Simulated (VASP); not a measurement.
# BaZn (P4/mmm) in VASP: single point with PBEsol

Aim: the single point of BaZn with PBEsol.

All numbers are computed with VASP 6.6.1; they aren't measurements. Logs are shortened: lines on timing, memory, paths and dates and some standing lists are left out, and cuts for length are marked.

## (1) The cell of the first run

Symmetry: P4/mmm, No. 123, tetragonal system. The conventional cell has a = 3.985 Å, b = 3.985 Å, c = 4.019 Å, α = 90.00°, β = 90.00°, γ = 90.00°. Ba (site symmetry 4/mmm) has 8 Zn at 3.46 Å and 6 Ba at 3.99 to 4.02 Å within 4.5 Å. Within 4.5 Å of Zn (site symmetry 4/mmm) lie 8 Ba at 3.46 Å and 6 Zn at 3.99 to 4.02 Å.

## (2) Single point, PBEsol

Contents of POSCAR:

```
BaZn
1.0
    3.9850361976      0.0000000000      0.0000000000
    0.0000000000      3.9850361976      0.0000000000
    0.0000000000      0.0000000000      4.0194969442
Ba Zn
1 1
Direct
    0.0000000000      0.0000000000      0.0000000000
    0.5000000000      0.5000000000      0.5000000000
```

Contents of INCAR.step1:

```
SYSTEM = BaZn
ALGO = Normal ; EDIFF = 1E-6
ENCUT = 520 ; GGA = PS
ISIF = 2 ; ISMEAR = 0
LASPH = .TRUE. ; LCHARG = .TRUE.
LREAL = .FALSE. ; LWAVE = .FALSE.
NBANDS = 18 ; NELM = 100
PREC = Accurate ; SIGMA = 0.05
```

Contents of KPOINTS.step1:

```
k-points
0
G
  8 8 6
  0 0 0
```

Contents of INCAR.step2:

```
SYSTEM = BaZn
ALGO = Normal ; EDIFF = 1E-6
ENCUT = 520 ; GGA = PS
ICHARG = 11 ; ISIF = 2
ISMEAR = -5 ; LASPH = .TRUE.
LCHARG = .FALSE. ; LORBIT = 11
LREAL = .FALSE. ; LWAVE = .FALSE.
NBANDS = 18 ; NEDOS = 1001
NELM = 100 ; PREC = Accurate
SIGMA = 0.05
```

Contents of KPOINTS.step2:

```
k-points
0
G
  12 12 9
  0 0 0
```

Potentials or basis: VASP PAW PBE potentials, release 64 (Ba_sv, Zn).

Launch:

```
cat potpaw_PBE.64/Ba_sv/POTCAR potpaw_PBE.64/Zn/POTCAR > POTCAR
cp INCAR.step1 INCAR
cp KPOINTS.step1 KPOINTS
mpirun -np 1 vasp_std > vasp.out
cp INCAR.step2 INCAR
cp KPOINTS.step2 KPOINTS
mpirun -np 1 vasp_std > vasp.out
```

OUTCAR:

```text
SYSTEM = BaZn
   EDIFF = 1E-6
   ENCUT = 520
   GGA = PS
   ICHARG = 11
   ISIF = 2
   ISMEAR = -5
   LASPH = .TRUE.
   LORBIT = 11
   LREAL = .FALSE.
   NELM = 100
   PREC = Accurate

 ion  position               nearest neighbor table
   1  0.000  0.000  0.000-   2 3.46   2 3.46   2 3.46   2 3.46   2 3.46   2 3.46   2 3.46   2 3.46

   2  0.500  0.500  0.500-   1 3.46   1 3.46   1 3.46   1 3.46   1 3.46   1 3.46   1 3.46   1 3.46

  LATTYP: Found a simple tetragonal cell.
 ALAT       =     3.9850361976
 C/A-ratio  =     1.0086475367

  Lattice vectors:

 A1 = (   3.9850361976,   0.0000000000,   0.0000000000)
 A2 = (   0.0000000000,   3.9850361976,   0.0000000000)
 A3 = (   0.0000000000,   0.0000000000,   4.0194969442)

Analysis of symmetry for initial positions (statically):
=====================================================================
 Subroutine PRICEL returns:
 Original cell was already a primitive cell.

 Routine SETGRP: Setting up the symmetry group for a
 simple tetragonal supercell.

 Subroutine GETGRP returns: Found 16 space group operations
 (whereof 16 operations were pure point group operations)
 out of a pool of 16 trial point group operations.

The static configuration has the point symmetry D_4h.

Analysis of symmetry for dynamics (positions and initial velocities):
=====================================================================
 Subroutine PRICEL returns:
 Original cell was already a primitive cell.

 Routine SETGRP: Setting up the symmetry group for a
 simple tetragonal supercell.

 Subroutine GETGRP returns: Found 16 space group operations
 (whereof 16 operations were pure point group operations)
 out of a pool of 16 trial point group operations.

The dynamic configuration has the point symmetry D_4h.

 Subroutine INISYM returns: Found 16 space group operations
 (whereof 16 operations are pure point group operations),
 and found     1 'primitive' translations

----------------------------------------------------------------------------------------

                                     Primitive cell

  volume of cell :      63.8317

  direct lattice vectors                    reciprocal lattice vectors
     3.985036198  0.000000000  0.000000000     0.250938749  0.000000000  0.000000000
     0.000000000  3.985036198  0.000000000     0.000000000  0.250938749  0.000000000
     0.000000000  0.000000000  4.019496944     0.000000000  0.000000000  0.248787352

  length of vectors
     3.985036198  3.985036198  4.019496944     0.250938749  0.250938749  0.248787352
[... 84 lines left out ...]
   LREAL  =      F    real-space projection
   EDIFFG = 0.1E-04   stopping-criterion for IOM
   NSW    =      0    number of steps for IOM
   IBRION =     -1    ionic relax: 0-MD 1-quasi-New 2-CG
   NFREE  =      0    steps in history (QN), initial steepest desc. (CG)
   ISIF   =      2    stress and relaxation
   ISYM   =      2    0-nonsym 1-usesym 2-fastsym
   POTIM  = 0.5000    time-step for ionic-motion
   TEBEG  =    0.0;   TEEND  =   0.0 temperature during run
   PSTRESS=    0.0 pullay stress
   NELECT =      22.0000    total number of electrons
   NUPDOWN=      -1.0000    fix difference up-down
   EMIN   =  10.00;   EMAX   =-10.00  energy-range for DOS
   EFERMI =   0.00;   METHOD = LEGACY
   ISMEAR =    -5;   SIGMA  =   0.05  broadening in eV -4-tet -1-fermi 0-gaus
   EFERMI_NEDOS =   21; number of points for ismear=-14 and -15
   IALGO  =     38    algorithm
   IMIX   =      4    mixing-type and parameters
     AMIX     =   0.40;   BMIX     =  1.00
     AMIX_MAG =   1.60;   BMIX_MAG =  1.00
  volume/ion in A,a.u.               =      31.92       215.38
  Fermi-wavevector in a.u.,A,eV,Ry     =   1.147811  2.169048 17.925263  1.317470
  Thomas-Fermi vector in A             =   2.284489
   LORBIT       =     11    0 simple, 1 ext, 2 COOP (PROOUT), +10 PAW based schemes
   GGA     = PS    functional components
   LHFCALC =     F    Hartree Fock is set to
   AEXX    =    0.0000 exact exchange contribution
   IVDW    =     0    specifies the selected vdW correction
   LEPSILON=     F    determine dielectric tensor
   LRPA    =     F    only Hartree local field effects (RPA)
 non-spin polarized calculation
 Fermi weights with tetrahedron method with Bloechl corrections
  energy-cutoff  :      520.00
  volume of cell :       63.83
 maximum number of plane-waves:      1763
 NGX is ok and might be reduce to    30

 number of electron      22.0000036 magnetization

 Free energy of the ion-electron system (eV)
  ---------------------------------------------------
  ext. energy  EPLUGINS =         0.00000000
  ---------------------------------------------------
  free energy    TOTEN  =        -3.96962670 eV

  energy without entropy =       -3.96962670  energy(sigma->0) =       -3.96962670

 E-fermi :   2.2555     XC(G=0):  -9.2613

 val. band max:        2.2982947044   @ k =   0.2500   0.2500   0.1111
 cond. band min:       2.1666733026   @ k =   0.4167   0.4167   0.4444
 fundamental gap:     -0.1316214018
 Fermi energy:         2.2554991495

 k-point     1 :       0.0000    0.0000    0.0000
  band No.  band energies     occupation
      1     -25.8745      2.00000
      2     -10.8163      2.00000
      3     -10.7904      2.00000
      4     -10.7904      2.00000
      5      -4.7598      2.00000
      6      -4.7503      2.00000
[... 481 lines left out ...]
      5      -4.7269      2.00000
      6      -4.7080      2.00000
[... 10 lines left out ...]
     17       8.2114      0.00000
     18       8.6881      0.00000

 [... further k-points ...]
[... 5 lines left out ...]
  --------------------------------------------------------------------------------------
  -------------------------------------------------------------------------------------
  Total        0.1368480      0.1368480      0.0840688      0.0000000      0.0000000      0.0000000
  in kB        3.4348903      3.4348903      2.1101306      0.0000000      0.0000000      0.0000000
  external PRESSURE =       2.9933037 kB  Pullay stress =       0.0000000 kB

 VOLUME and BASIS-vectors are now :
 -----------------------------------------------------------------------------
  energy-cutoff  :      520.00
  volume of cell :       63.83
      direct lattice vectors                 reciprocal lattice vectors
     3.985036198  0.000000000  0.000000000     0.250938749  0.000000000  0.000000000
     0.000000000  3.985036198  0.000000000     0.000000000  0.250938749  0.000000000
     0.000000000  0.000000000  4.019496944     0.000000000  0.000000000  0.248787352

 POSITION                                       TOTAL-FORCE (eV/Angst)
 -----------------------------------------------------------------------------------
      0.00000      0.00000      0.00000         0.000000      0.000000      0.000000
      1.99252      1.99252      2.00975         0.000000      0.000000      0.000000
 -----------------------------------------------------------------------------------
    total drift:                                0.000000      0.000000      0.000000

  FREE ENERGIE OF THE ION-ELECTRON SYSTEM (eV)
  ---------------------------------------------------
  free  energy   TOTEN  =        -3.9696266969 eV

  energy  without entropy=       -3.9696266969  energy(sigma->0) =       -3.96962670

 total charge

# of ion       s       p       d       tot
------------------------------------------
    1        2.050   5.538   0.382   7.970
    2        0.729   0.262   9.699  10.690
--------------------------------------------------
tot          2.778   5.800  10.082  18.660
```

OSZICAR.step1:

```text
N       E                     dE             d eps       ncg     rms          rms(c)
DAV:   1     0.136197948008E+03    0.13620E+03   -0.10356E+04  2160   0.130E+03
DAV:   2     0.545926001233E+01   -0.13074E+03   -0.12524E+03  2420   0.267E+02
DAV:   3    -0.399503462585E+01   -0.94543E+01   -0.93599E+01  2722   0.752E+01
DAV:   4    -0.415741037204E+01   -0.16238E+00   -0.16204E+00  2952   0.835E+00
DAV:   5    -0.415978314795E+01   -0.23728E-02   -0.23714E-02  2722   0.845E-01    0.383E+00
DAV:   6    -0.398639374520E+01    0.17339E+00   -0.10836E+00  2364   0.118E+01    0.205E+00
DAV:   7    -0.397315683076E+01    0.13237E-01   -0.65488E-02  2380   0.299E+00    0.114E+00
DAV:   8    -0.396906706324E+01    0.40898E-02   -0.92882E-03  2690   0.765E-01    0.106E-01
DAV:   9    -0.396902334116E+01    0.43722E-04   -0.65102E-04  2820   0.242E-01    0.396E-02
DAV:  10    -0.396903758422E+01   -0.14243E-04   -0.76825E-05  2808   0.577E-02    0.847E-03
DAV:  11    -0.396903961995E+01   -0.20357E-05   -0.61750E-06  2504   0.245E-02    0.228E-03
DAV:  12    -0.396903953795E+01    0.81993E-07   -0.87597E-07  1344   0.930E-03
   1 F= -.39690395E+01 E0= -.39675521E+01  d E =-.297484E-02
```

Run time: 2.4 min. Hardware: 1 thread of AMD EPYC 7R43 (Zen 3), shared host; peak memory 0.25 GiB.

Results:

```yaml
Valence_electrons_inside_the_program's_atomic_spheres: Ba 7.97; Zn 10.69
```

Caveat: the PAW data sets were made with another functional, which shifts forces and pressure a little; spin-orbit coupling is left out, which moves the levels of the heavy elements; tetrahedron occupations give inexact forces and stress in metals.
